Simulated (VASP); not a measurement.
# Si in VASP: further runs, part 2 of 2

VASP 6.6.1.

**4. Relaxation of cell and atoms, PBE**

Contents of INCAR:

```
SYSTEM = Si
PREC = Accurate
ENCUT = 600
EDIFF = 1E-6
ISMEAR = 0
SIGMA = 0.02
LREAL = .False.
LASPH = .True.
NELM = 100
ALGO = Normal
ISIF = 3
LWAVE = .False.
LCHARG = .False.
GGA = PE
IBRION = 2
NSW = 100
EDIFFG = -0.01
```

Contents of KPOINTS:

```
Automatic mesh
0
Gamma
  8 8 8
  0 0 0
```

Contents of POSCAR:

```
Si
1.0
    0.0000000000      2.7348876228      2.7348876228
    2.7348876228      0.0000000000      2.7348876228
    2.7348876228      2.7348876228      0.0000000000
Si
2
Direct
    0.7500000000      0.7500000000      0.7500000000
    0.5000000000      0.5000000000      0.5000000000
```

Potentials or basis: VASP PAW PBE potentials, release 64 (Si).

The run is started by

```sh
> cat potpaw_PBE.64/Si/POTCAR > POTCAR
> mpirun -np 1 vasp_std > vasp.out
```

OUTCAR:

```text
SYSTEM = Si
   PREC = Accurate
   ENCUT = 600
   EDIFF = 1E-6
   ISMEAR = 0
   LREAL = .False.
   LASPH = .True.
   NELM = 100
   ISIF = 3
   GGA = PE
   IBRION = 2
   NSW = 100
   EDIFFG = -0.01

 ion  position               nearest neighbor table
   1  0.750  0.750  0.750-   2 2.37   2 2.37   2 2.37   2 2.37
   2  0.500  0.500  0.500-   1 2.37   1 2.37   1 2.37   1 2.37

  LATTYP: Found a face centered cubic cell.
 ALAT       =     5.4697752456

  Lattice vectors:

 A1 = (   0.0000000000,   2.7348876228,   2.7348876228)
 A2 = (   2.7348876228,   0.0000000000,   2.7348876228)
 A3 = (   2.7348876228,   2.7348876228,   0.0000000000)

Analysis of symmetry for initial positions (statically):
[... 6 lines left out ...]

 Subroutine GETGRP returns: Found 48 space group operations
 (whereof 24 operations were pure point group operations)
 out of a pool of 48 trial point group operations.

The static configuration has the point symmetry T_d .
 The point group associated with its full space group is O_h .

Analysis of symmetry for dynamics (positions and initial velocities):
[... 6 lines left out ...]

 Subroutine GETGRP returns: Found 48 space group operations
 (whereof 24 operations were pure point group operations)
 out of a pool of 48 trial point group operations.

The dynamic configuration has the point symmetry T_d .
 The point group associated with its full space group is O_h .

 Subroutine INISYM returns: Found 48 space group operations
 (whereof 24 operations are pure point group operations),
 and found     1 'primitive' translations

----------------------------------------------------------------------------------------

                                     Primitive cell

  volume of cell :      40.9118

  direct lattice vectors                    reciprocal lattice vectors
     0.000000000  2.734887623  2.734887623    -0.182822868  0.182822868  0.182822868
     2.734887623  0.000000000  2.734887623     0.182822868 -0.182822868  0.182822868
     2.734887623  2.734887623  0.000000000     0.182822868  0.182822868 -0.182822868

  length of vectors
     3.867715168  3.867715168  3.867715168     0.316658497  0.316658497  0.316658497

  position of ions in fractional coordinates (direct lattice)
     0.750000000  0.750000000  0.750000000
     0.500000000  0.500000000  0.500000000

  ion indices of the primitive-cell ions
   primitive index   ion index
                 1           1
                 2           2

----------------------------------------------------------------------------------------

 KPOINTS: Automatic mesh

Automatic generation of k-mesh.
 Grid dimensions read from file:
 generate k-points for:    8    8    8

 Generating k-lattice:

  Cartesian coordinates                     Fractional coordinates (reciprocal lattice)
    -0.022852859  0.022852859  0.022852859     0.125000000  0.000000000  0.000000000
     0.022852859 -0.022852859  0.022852859     0.000000000  0.125000000  0.000000000
     0.022852859  0.022852859 -0.022852859     0.000000000  0.000000000  0.125000000

  Length of vectors
     0.039582312  0.039582312  0.039582312

  Shift w.r.t. Gamma in fractional coordinates (k-lattice)
     0.000000000  0.000000000  0.000000000

 Subroutine IBZKPT returns following result:
 ===========================================

 Found     29 irreducible k-points:

 Following reciprocal coordinates:
            Coordinates               Weight
  0.000000  0.000000  0.000000      1.000000
  0.125000  0.000000  0.000000      8.000000
  0.250000  0.000000  0.000000      8.000000
  0.375000  0.000000  0.000000      8.000000
  0.500000  0.000000  0.000000      4.000000
  0.125000  0.125000  0.000000      6.000000
[... 16 lines left out ...]
  0.500000  0.250000  0.125000     48.000000
 -0.375000  0.250000  0.125000     24.000000
 [... further k-points ...]
   k-points           NKPTS =     29   k-points in BZ     NKDIM =     29   number of bands    NBANDS=      8
   number of dos      NEDOS =    301   number of ions     NIONS =      2
   total plane-waves  NPLWV =  32768
   dimension x,y,z NGX =    32 NGY =   32 NGZ =   32
   dimension x,y,z NGXF=    64 NGYF=   64 NGZF=   64
   ions per type =               2
   NGX,Y,Z   is equivalent  to a cutoff of  13.75, 13.75, 13.75 a.u.
   NGXF,Y,Z  is equivalent  to a cutoff of  27.51, 27.51, 27.51 a.u.
 SYSTEM =  Si
   PREC   = accura    normal or accurate (medium, high low for compatibility)
   ISTART =      0    job   : 0-new  1-cont  2-samecut
   ICHARG =      2    charge: 1-file 2-atom 10-const
   ISPIN  =      1    spin polarized calculation?
   LNONCOLLINEAR =      F non collinear calculations
   LSORBIT =      F    spin-orbit coupling
   LASPH  =      T    aspherical Exc in radial PAW
   ENCUT  =  600.0 eV  44.10 Ry    6.64 a.u.   7.72  7.72  7.72*2*pi/ulx,y,z
   NELM   =    100;   NELMIN=  2; NELMDL= -5     # of ELM steps
   EDIFF  = 0.1E-05   stopping-criterion for ELM
   LREAL  =      F    real-space projection
   EDIFFG = -.1E-01   stopping-criterion for IOM
   NSW    =    100    number of steps for IOM
   IBRION =      2    ionic relax: 0-MD 1-quasi-New 2-CG
   NFREE  =      1    steps in history (QN), initial steepest desc. (CG)
   ISIF   =      3    stress and relaxation
   ISYM   =      2    0-nonsym 1-usesym 2-fastsym
   POTIM  = 0.5000    time-step for ionic-motion
   TEBEG  =    0.0;   TEEND  =   0.0 temperature during run
   PSTRESS=    0.0 pullay stress
   NELECT =       8.0000    total number of electrons
   NUPDOWN=      -1.0000    fix difference up-down
   EMIN   =  10.00;   EMAX   =-10.00  energy-range for DOS
   EFERMI =   0.00;   METHOD = LEGACY
   ISMEAR =     0;   SIGMA  =   0.02  broadening in eV -4-tet -1-fermi 0-gaus
   EFERMI_NEDOS =   21; number of points for ismear=-14 and -15
   IALGO  =     38    algorithm
   IMIX   =      4    mixing-type and parameters
     AMIX     =   0.40;   BMIX     =  1.00
     AMIX_MAG =   1.60;   BMIX_MAG =  1.00
  volume/ion in A,a.u.               =      20.46       138.04
  Fermi-wavevector in a.u.,A,eV,Ry     =   0.950215  1.795647 12.284824  0.902909
  Thomas-Fermi vector in A             =   2.078571
   LORBIT       =      0    0 simple, 1 ext, 2 COOP (PROOUT), +10 PAW based schemes
   GGA     = PE    functional components
   LHFCALC =     F    Hartree Fock is set to
   AEXX    =    0.0000 exact exchange contribution
   IVDW    =     0    specifies the selected vdW correction
   LEPSILON=     F    determine dielectric tensor
   LRPA    =     F    only Hartree local field effects (RPA)
 conjugate gradient relaxation of ions
 non-spin polarized calculation
 Gauss-broadening in eV      SIGMA  =   0.02
  energy-cutoff  :      600.00
  volume of cell :       40.91
 maximum number of plane-waves:      1384
   NGX = 15   NGY = 15   NGZ = 15

 number of electron       8.0000000 magnetization

 Free energy of the ion-electron system (eV)
  ---------------------------------------------------
  ext. energy  EPLUGINS =         0.00000000
  ---------------------------------------------------
  free energy    TOTEN  =       -10.84621040 eV

  energy without entropy =      -10.84621040  energy(sigma->0) =      -10.84621040

 E-fermi :   5.7182     XC(G=0):  -9.3244

 val. band max:        5.6116057551   @ k =   0.0000   0.0000   0.0000
 cond. band min:       6.2624838323   @ k =   0.3750   0.3750   0.0000
 fundamental gap:      0.6508780772
 Fermi energy:         5.7182447005

 k-point     1 :       0.0000    0.0000    0.0000
  band No.  band energies     occupation
      1      -6.1994      2.00000
      2       5.6116      2.00000
      3       5.6116      2.00000
      4       5.6116      2.00000
      5       8.1679      0.00000
      6       8.1679      0.00000
      7       8.1679      0.00000
      8       8.7390      0.00000
[... 243 lines left out ...]
 k-point    24 :      -0.3750    0.2500    0.1250
  band No.  band energies     occupation
      1      -3.3924      2.00000
      2      -1.0938      2.00000
      3       2.2256      2.00000
      4       3.5021      2.00000
      5       8.6341      0.00000
      6       8.7580      0.00000
      7      11.4568      0.00000
      8      12.6764      0.00000

 [... further k-points ...]

------------------------ aborting loop because EDIFF is reached ----------------------------------------

  FORCE on cell =-STRESS in cart. coord.  units (eV):
  Direction    XX          YY          ZZ          XY          YZ          ZX
  --------------------------------------------------------------------------------------
  -------------------------------------------------------------------------------------
  Total       -0.0103732     -0.0103732     -0.0103732      0.0000000     -0.0000000      0.0000000
  in kB       -0.4062346     -0.4062346     -0.4062346      0.0000000     -0.0000000      0.0000000
  external PRESSURE =      -0.4062346 kB  Pullay stress =       0.0000000 kB

 VOLUME and BASIS-vectors are now :
 -----------------------------------------------------------------------------
  energy-cutoff  :      600.00
  volume of cell :       40.91
      direct lattice vectors                 reciprocal lattice vectors
     0.000000000  2.734887623  2.734887623    -0.182822868  0.182822868  0.182822868
     2.734887623  0.000000000  2.734887623     0.182822868 -0.182822868  0.182822868
     2.734887623  2.734887623  0.000000000     0.182822868  0.182822868 -0.182822868

 POSITION                                       TOTAL-FORCE (eV/Angst)
 -----------------------------------------------------------------------------------
      4.10233      4.10233      4.10233         0.000000      0.000000      0.000000
      2.73489      2.73489      2.73489        -0.000000      0.000000     -0.000000
 -----------------------------------------------------------------------------------
    total drift:                               -0.000000     -0.000000     -0.000000

  FREE ENERGIE OF THE ION-ELECTRON SYSTEM (eV)
  ---------------------------------------------------
  free  energy   TOTEN  =       -10.8462103967 eV

  energy  without entropy=      -10.8462103967  energy(sigma->0) =      -10.84621040

 reached required accuracy - stopping structural energy minimisation
```

CONTCAR:

```text
Si
   1.00000000000000
     0.0000000000000000    2.7348876228000001    2.7348876228000001
     2.7348876228000001    0.0000000000000000    2.7348876228000001
     2.7348876228000001    2.7348876228000001    0.0000000000000000
  Si
     2
Direct
     0.7500000000000000    0.7500000000000000    0.7500000000000000
     0.5000000000000000    0.5000000000000000    0.5000000000000000

  0.00000000E+00  0.00000000E+00  0.00000000E+00
  0.00000000E+00  0.00000000E+00  0.00000000E+00
```

Wall time 4 s (1 thread of Intel Xeon 6975P-C (Granite Rapids), shared host); peak memory 0.16 GiB.

Results:

* Free energy: -10.8462 eV
* Pressure after relaxing: 0.0 GPa
* Band gap on the k mesh: 0.65 eV, indirect (least direct gap 2.56 eV)

Final structure:
```
Si
1.0
     0.00000    2.73489    2.73489
     2.73489    0.00000    2.73489
     2.73489    2.73489    0.00000
Si
2
Cartesian
  4.1023 4.1023 4.1023
  2.7349 2.7349 2.7349
```

Caveat: the relaxation stopped at its first step, so nothing moved.

**5. Summary**

```csv
task,cell,k mesh,cutoff (eV),smearing,gap on the mesh (eV),pressure (GPa)
relaxation of cell and atoms,"relaxed from a = 3.868 Å, angles 60.0°, 2 atoms",6 × 6 × 6,600,gaussian 0.1 eV,0.75,0.0
single point,"a = 3.873, b = 3.873, c = 6.681 Å, angles 106.8, 106.8, 60.0°, 4 atoms",6 × 6 × 2,520,gaussian 0.1 eV,0.71,-0.1
relaxation of cell and atoms,"relaxed from a = 3.868 Å, angles 60.0°, 2 atoms",8 × 8 × 8,600,gaussian 0.02 eV,0.65,0.0
```

Alike in all rows: level PBE; potentials or basis VASP PAW PBE potentials, release 64 (Si); no spin polarisation.

Caveats: some runs use coarse meshes; the relaxation stopped at its first step, so nothing moved (some runs).

Total energies depend on the potentials used, so only differences within one code and one set of settings carry meaning.
